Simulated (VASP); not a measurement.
Input:

```yaml
crystal:
  lattice:
    - [2.26716, -3.92683, 0.00000]
    - [2.26716, 3.92683, 0.00000]
    - [0.00000, 0.00000, 5.95660]
  atoms:
    - { symbol: Te, position: [0.00000, 0.26630, 0.66667] }
    - { symbol: Te, position: [0.73370, 0.73370, 0.00000] }
    - { symbol: Te, position: [0.26630, 0.00000, 0.33333] }
```

These are PBE GGA, VASP's PBE PAW potentials (set 64) (plane waves; VASP) values and carry that method's errors. Numerical set-up: 480 eV cut-off, 6×6×4 Γ-centred mesh, Gaussian smearing of 0.050 eV, potentials Te.

Unless said otherwise, spin-orbit coupling is left out, though it shifts the bands of the heavy elements here.

Each row applies one change to this cell, which was relaxed at other settings and keeps the small stress of the first row; at a fixed cut-off the stress holds a Pulay part, so it need not integrate to ΔE exactly. Stress is in GPa, positive when the cell is compressed; gaps are those on the k-mesh, and 0.00 means metallic.

| change | ΔE (meV/atom) | σxx | σyy | σzz | largest shear component, with its sign (GPa) | largest force (eV/Å) | gap (eV) |
|---|---|---|---|---|---|---|---|
| none | 0.0 | -0.01 | -0.01 | -0.07 | 0.00 | 0.016 | 0.23 |
| atom 1 (Te) moved by 0.075 Å along x | (withheld) | (withheld) | (withheld) | (withheld) | (withheld) | (withheld) | (withheld) |
| atom 2 (Te) moved by -0.100 Å along z | 8.4 | 0.14 | 0.09 | 0.08 | -0.96 | 0.510 | 0.15 |
| atom 2 (Te) moved by -0.025 Å along x | 0.2 | -0.29 | -0.10 | -0.29 | 0.11 | 0.060 | 0.23 |
| biaxial strain of -2.0 % in the yz plane | (withheld) | (withheld) | (withheld) | (withheld) | (withheld) | (withheld) | (withheld) |
| isotropic strain of +4.0 % | 61.4 | -3.36 | -3.36 | -5.15 | 0.00 | 0.513 | 0.23 |
| biaxial strain of +0.5 % in the xy plane | 0.4 | -0.36 | -0.36 | -0.47 | 0.00 | 0.033 | 0.25 |
| uniaxial strain of -2.0 % along y with the ions relaxed | 1.0 | 0.06 | 0.56 | 0.27 | 0.26 | 0.007 | 0.16 |
| atom 2 (Te) moved by -0.150 Å along z | 18.8 | 0.32 | 0.20 | 0.29 | -1.45 | 0.766 | 0.10 |

Complete the blanks.

- biaxial strain of -2.0 % in the yz plane, ΔE (meV/atom): 10.2
- biaxial strain of -2.0 % in the yz plane, σxx: 1.32
- biaxial strain of -2.0 % in the yz plane, σyy: 2.13
- biaxial strain of -2.0 % in the yz plane, σzz: 2.81
- biaxial strain of -2.0 % in the yz plane, largest shear component, with its sign (GPa): 0.54
- biaxial strain of -2.0 % in the yz plane, largest force (eV/Å): 0.288
- biaxial strain of -2.0 % in the yz plane, gap (eV): 0.26
- atom 1 (Te) moved by 0.075 Å along x, ΔE (meV/atom): 2.1
- atom 1 (Te) moved by 0.075 Å along x, σxx: -0.41
- atom 1 (Te) moved by 0.075 Å along x, σyy: -0.14
- atom 1 (Te) moved by 0.075 Å along x, σzz: -0.34
- atom 1 (Te) moved by 0.075 Å along x, largest shear component, with its sign (GPa): 0.28
- atom 1 (Te) moved by 0.075 Å along x, largest force (eV/Å): 0.173
- atom 1 (Te) moved by 0.075 Å along x, gap (eV): 0.20

Failed runs are left out, and for metals the shear rows, which the mesh's noise covers.

The compound is Te in the trig structure.
